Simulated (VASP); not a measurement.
# Sc3SnB (P1) in VASP: single point with r2SCAN

Aim: the single point of Sc3SnB with r2SCAN.

All numbers are computed with VASP 6.6.1; they aren't measurements. Logs are shortened: lines on timing, memory, paths and dates and some standing lists are left out, and cuts for length are marked.

**1. The cell of the first run**

The typed cell holds 10 atoms: a = 6.405 Å, b = 4.594 Å, c = 6.458 Å, α = 91.08°, β = 90.01°, γ = 90.43°.

**2. Single point, r2SCAN**

POSCAR reads:

```
Sc3SnB
1.0
    4.5286880000     -0.0242410000     -4.5294710000
   -0.0426300000      4.5933580000     -0.0183890000
    4.5657630000     -0.0610190000      4.5665460000
Sc Sn B
6 2 2
Direct
    0.2626770000      0.5281820000      0.7711770000
    0.7428080000      0.5181790000      0.2440320000
    0.9809960000      0.0053050000      0.5117720000
    0.4837890000      0.9802080000      0.9659340000
    0.2322000000      0.4562920000      0.2402310000
    0.7517220000      0.4523200000      0.7565830000
    0.9802380000      0.9907690000      0.9813160000
    0.5114100000      0.0362560000      0.5130420000
    0.0159580000      0.5235250000      0.5108590000
    0.4944840000      0.5155850000      0.0296010000
```

INCAR.step1 reads:

```
SYSTEM = Sc3SnB
ALGO     = Normal         ! electronic algorithm
EDIFF    = 1E-4           ! SCF threshold, eV
ENCUT    = 520            ! plane-wave cutoff, eV
GGA      = PE             ! functional
ISMEAR   = -1             ! smearing method
LASPH    = .TRUE.         ! aspherical terms in the spheres
LCHARG   = .FALSE.        ! write CHGCAR
LREAL    = .FALSE.        ! projectors in reciprocal space
LWAVE    = .TRUE.         ! write WAVECAR
NBANDS   = 61             ! bands
NELM     = 100            ! most SCF steps
PREC     = Accurate       ! precision mode
SIGMA    = 0.1            ! smearing width, eV
```

INCAR.step2 reads:

```
SYSTEM = Sc3SnB
ALGO     = Normal         ! electronic algorithm
EDIFF    = 1E-6           ! SCF threshold, eV
ENCUT    = 520            ! plane-wave cutoff, eV
ISIF     = 2              ! what is computed and relaxed
ISMEAR   = -1             ! smearing method
ISTART   = 1            
LASPH    = .TRUE.         ! aspherical terms in the spheres
LCHARG   = .TRUE.         ! write CHGCAR
LELF     = .TRUE.         ! ELF
LMIXTAU  = .TRUE.       
LREAL    = .FALSE.        ! projectors in reciprocal space
LVHAR    = .TRUE.       
LWAVE    = .FALSE.        ! write WAVECAR
METAGGA  = R2SCAN         ! meta-GGA
NBANDS   = 61             ! bands
NELM     = 100            ! most SCF steps
PREC     = Accurate       ! precision mode
SIGMA    = 0.1            ! smearing width, eV
```

KPOINTS reads:

```
Automatic mesh
0
Gamma
  3 4 3
  0.5 0 0.5
```

Potentials or basis: VASP PAW PBE potentials, release 64 (Sc_sv, Sn_d, B).

Run with:

```
cat potpaw_PBE.64/Sc_sv/POTCAR potpaw_PBE.64/Sn_d/POTCAR potpaw_PBE.64/B/POTCAR > POTCAR
cp INCAR.step1 INCAR
mpirun -np 1 vasp_std > vasp.out
cp INCAR.step2 INCAR
mpirun -np 1 vasp_std > vasp.out
```

OUTCAR:

```text
SYSTEM = Sc3SnB
   EDIFF = 1E-6
   ENCUT = 520
   ISIF = 2
   ISMEAR = -1
   ISTART = 1
   LASPH = .TRUE.
   LREAL = .FALSE.
   METAGGA = R2SCAN
   NELM = 100
   PREC = Accurate

 ion  position               nearest neighbor table
   1  0.263  0.528  0.771-  10 2.24   9 2.31   4 2.78   5 3.06   7 3.10   6 3.16   4 3.18   8 3.21
                             6 3.29   8 3.29   3 3.33   7 3.36   3 3.41
   2  0.743  0.518  0.244-  10 2.11   9 2.46   5 3.15   6 3.16   7 3.16   3 3.18   8 3.20   4 3.27
                             5 3.28   8 3.28   7 3.31   3 3.33   6 3.33
   3  0.981  0.005  0.512-   9 2.23   9 2.39   6 2.97   8 3.01   7 3.03   5 3.17   2 3.18   1 3.33
                             2 3.33   6 3.35   8 3.40   1 3.41   7 3.42
   4  0.484  0.980  0.966-  10 2.18  10 2.49   1 2.78   8 2.95   6 3.09   1 3.18   7 3.18   7 3.23
                             5 3.23   6 3.25   2 3.27   5 3.41   8 3.54
   5  0.232  0.456  0.240-  10 2.18   9 2.25   1 3.06   7 3.13   2 3.15   3 3.17   8 3.19   4 3.23
                             2 3.28   4 3.41   7 3.41
   6  0.752  0.452  0.757-   9 2.35  10 2.43   8 2.89   3 2.97   7 2.98   4 3.09   1 3.16   2 3.16
                             7 3.19   4 3.25   1 3.29   2 3.33   3 3.35   8 3.50
   7  0.980  0.991  0.981-   6 2.98   3 3.03   1 3.10   5 3.13   2 3.16   4 3.18   6 3.19   4 3.23
                             2 3.31   1 3.36   5 3.41   3 3.42
   8  0.511  0.036  0.513-   6 2.89   4 2.95   3 3.01   5 3.19   2 3.20   1 3.21   2 3.28   1 3.29
                             3 3.40   6 3.50   4 3.54
   9  0.016  0.524  0.511-   3 2.23   5 2.25   1 2.31   6 2.35   3 2.39   2 2.46
  10  0.494  0.516  0.030-   2 2.11   5 2.18   4 2.18   1 2.24   6 2.43   4 2.49

  LATTYP: Found a triclinic cell.
 ALAT       =    10.2233511628
 B/A-ratio  =     0.6316721229
 C/A-ratio  =     0.6265197632
 COS(alpha) =     0.0001364116
 COS(beta)  =     0.6232292252
 COS(gamma) =     0.6402230717

  Lattice vectors:

 A1 = (   0.0797050000,  -4.6301360000,   9.1144060000)
 A2 = (   4.5657630000,  -0.0610190000,   4.5665460000)
 A3 = (  -4.5286880000,   0.0242410000,   4.5294710000)

Analysis of symmetry for initial positions (statically):
=====================================================================
 Subroutine PRICEL returns:
 Original cell was already a primitive cell.

 Routine SETGRP: Setting up the symmetry group for a
 triclinic supercell.

 Subroutine GETGRP returns: Found  1 space group operations
 (whereof  1 operations were pure point group operations)
 out of a pool of  2 trial point group operations.

The static configuration has the point symmetry C_1 .

Analysis of symmetry for dynamics (positions and initial velocities):
[... 131 lines left out ...]
   PSTRESS=    0.0 pullay stress
   NELECT =     100.0000    total number of electrons
   NUPDOWN=      -1.0000    fix difference up-down
   EMIN   =  10.00;   EMAX   =-10.00  energy-range for DOS
   EFERMI =   0.00;   METHOD = LEGACY
   ISMEAR =    -1;   SIGMA  =   0.10  broadening in eV -4-tet -1-fermi 0-gaus
   EFERMI_NEDOS =   21; number of points for ismear=-14 and -15
   IALGO  =     38    algorithm
   IMIX   =      4    mixing-type and parameters
     AMIX     =   0.40;   BMIX     =  1.00
     AMIX_MAG =   1.60;   BMIX_MAG =  1.00
  volume/ion in A,a.u.               =      19.00       128.20
  Fermi-wavevector in a.u.,A,eV,Ry     =   1.321852  2.497938 23.773355  1.747292
  Thomas-Fermi vector in A             =   2.451576
   LORBIT       =      0    0 simple, 1 ext, 2 COOP (PROOUT), +10 PAW based schemes
   METAGGA = R2SCAN    functional components
   LHFCALC =     F    Hartree Fock is set to
   AEXX    =    0.0000 exact exchange contribution
   IVDW    =     0    specifies the selected vdW correction
   LEPSILON=     F    determine dielectric tensor
   LRPA    =     F    only Hartree local field effects (RPA)
 non-spin polarized calculation
  energy-cutoff  :      520.00
  volume of cell :      189.97
 maximum number of plane-waves:      5139
   NGX = 23   NGY = 17   NGZ = 25

 number of electron     100.0000010 magnetization

 Free energy of the ion-electron system (eV)
  ---------------------------------------------------
  ext. energy  EPLUGINS =         0.00000000
  ---------------------------------------------------
  free energy    TOTEN  =      -137.60941476 eV

  energy without entropy =     -137.53106604  energy(sigma->0) =     -137.57024040

 E-fermi :   5.7775     XC(G=0): -11.4031

 val. band max:        5.6514620059   @ k =  -0.1667  -0.2500   0.1667
 cond. band min:       5.8232813749   @ k =  -0.1667   0.0000   0.1667
 fundamental gap:      0.1718193690
 Fermi energy:         5.7774923745

 k-point     1 :       0.1667    0.0000    0.1667
  band No.  band energies     occupation
      1     -45.4590      2.00000
      2     -45.4114      2.00000
      3     -45.3852      2.00000
      4     -45.3654      2.00000
      5     -45.3461      2.00000
      6     -45.3225      2.00000
[... 1205 lines left out ...]
     60       8.1676      0.00000
     61       8.3898      0.00000

------------------------ aborting loop because EDIFF is reached ----------------------------------------

  FORCE on cell =-STRESS in cart. coord.  units (eV):
  Direction    XX          YY          ZZ          XY          YZ          ZX
  --------------------------------------------------------------------------------------
  -------------------------------------------------------------------------------------
  Total       11.9298291      7.7453052      7.7680023      2.0444169      0.5289483     -0.1690358
  in kB      100.6163730     65.3240303     65.5154578     17.2426458      4.4611582     -1.4256509
  external PRESSURE =      77.1519537 kB  Pullay stress =       0.0000000 kB

 VOLUME and BASIS-vectors are now :
 -----------------------------------------------------------------------------
  energy-cutoff  :      520.00
  volume of cell :      189.97
      direct lattice vectors                 reciprocal lattice vectors
     4.528688000 -0.024241000 -4.529471000     0.110412629  0.000582799 -0.110385910
    -0.042630000  4.593358000 -0.018389000     0.002037634  0.217728054  0.000872036
     4.565763000 -0.061019000  4.566546000     0.109524414  0.001454835  0.109497694

 POSITION                                       TOTAL-FORCE (eV/Angst)
 -----------------------------------------------------------------------------------
      4.68808      2.37271      2.32211        -2.543727     -0.883690     -0.456609
      4.45605      2.34728     -2.25967         1.910761     -0.305429      0.382249
      6.77903     -0.03064     -2.10646         0.343818     -0.032032     -0.962160
      6.55937      4.43178      2.20165         1.635996      1.607339      0.806802
      2.12895      2.07563      0.03689         0.691717      0.790877      0.471595
      6.83941      2.01328      0.04175         0.226462      1.658556     -0.028638
      8.87741      4.46732      0.02305         0.955969      0.023728      0.330362
      4.65690      0.12283      0.02575        -1.224416     -0.853249     -0.005296
      2.38241      2.37318      2.25095        -0.723542     -0.797423      0.725132
      2.35254      2.35447     -2.11406        -1.273038     -1.208677     -1.263437
 -----------------------------------------------------------------------------------
    total drift:                               -0.005658     -0.002265      0.003289

  FREE ENERGIE OF THE ION-ELECTRON SYSTEM (eV)
  ---------------------------------------------------
  free  energy   TOTEN  =      -137.6094147605 eV

  energy  without entropy=     -137.5310660390  energy(sigma->0) =     -137.57024040
```

OSZICAR.step1:

```text
N       E                     dE             d eps       ncg     rms          rms(c)
DAV:   1     0.208908640140E+04    0.20891E+04   -0.42903E+04  2318   0.208E+03
DAV:   2     0.216142951152E+03   -0.18729E+04   -0.18428E+04  3006   0.815E+02
DAV:   3    -0.590152884134E+02   -0.27516E+03   -0.26589E+03  3629   0.375E+02
DAV:   4    -0.794514814076E+02   -0.20436E+02   -0.20083E+02  3628   0.937E+01
DAV:   5    -0.802423188753E+02   -0.79084E+00   -0.78450E+00  3748   0.204E+01    0.255E+01
DAV:   6    -0.631843473412E+02    0.17058E+02   -0.90066E+01  3415   0.390E+01    0.668E+00
DAV:   7    -0.631831513590E+02    0.11960E-02   -0.41578E+00  3620   0.139E+01    0.387E+00
DAV:   8    -0.630917836201E+02    0.91368E-01   -0.79628E-01  3452   0.730E+00    0.226E+00
DAV:   9    -0.630379365752E+02    0.53847E-01   -0.24922E-01  3460   0.373E+00    0.554E-01
DAV:  10    -0.630337698878E+02    0.41667E-02   -0.44067E-02  3692   0.145E+00    0.246E-01
DAV:  11    -0.630339273184E+02   -0.15743E-03   -0.77347E-03  3300   0.760E-01    0.148E-01
DAV:  12    -0.630339491608E+02   -0.21842E-04   -0.12313E-03  3020   0.321E-01    0.639E-02
DAV:  13    -0.630339755697E+02   -0.26409E-04   -0.22092E-04  1988   0.151E-01
   1 F= -.63033976E+02 E0= -.62984030E+02  d E =-.998904E-01
```

Wall time 10 min (1 thread of Intel Xeon Platinum 8488C (Sapphire Rapids), shared host); peak memory 0.4 GiB.

What came out:

| Quantity | Value |
| --- | --- |
| Free energy | -137.6094 eV |
| Pressure | 7.7 GPa |
| Largest force | 2.731 eV/Å |
| Band gap on the k mesh | 0.17 eV (least direct gap 0.20 eV) |

Forces on the atoms (eV/Å):
```
Sc  -2.544 -0.884 -0.457
Sc   1.911 -0.305  0.382
Sc   0.344 -0.032 -0.962
Sc   1.636  1.607  0.807
Sc   0.692  0.791  0.472
Sc   0.226  1.659 -0.029
Sn   0.956  0.024  0.330
Sn  -1.224 -0.853 -0.005
B   -0.724 -0.797  0.725
B   -1.273 -1.209 -1.263
```

Stress tensor (GPa, compression positive):
```
10.06  1.72 -0.14
 1.72  6.53  0.45
-0.14  0.45  6.55
```

Levels at points of the mesh, in eV from the valence-band top:
```tsv
k point	band 48	band 49	band 50	band 51	band 52	band 53
(0.50, 0.00, 0.50)	-0.67	-0.54	-0.42	0.52	0.61	0.73
(0.50, 0.50, 0.50)	-1.06	-0.90	-0.68	1.22	1.30	1.46
```

Caveat: the cell stands under pressure; the PAW data sets were made with another functional, which shifts forces and pressure a little; spin-orbit coupling is left out, which moves the levels of the heavy elements; a shifted mesh leaves out Γ, where band edges can lie. A k mesh can miss the band edges.
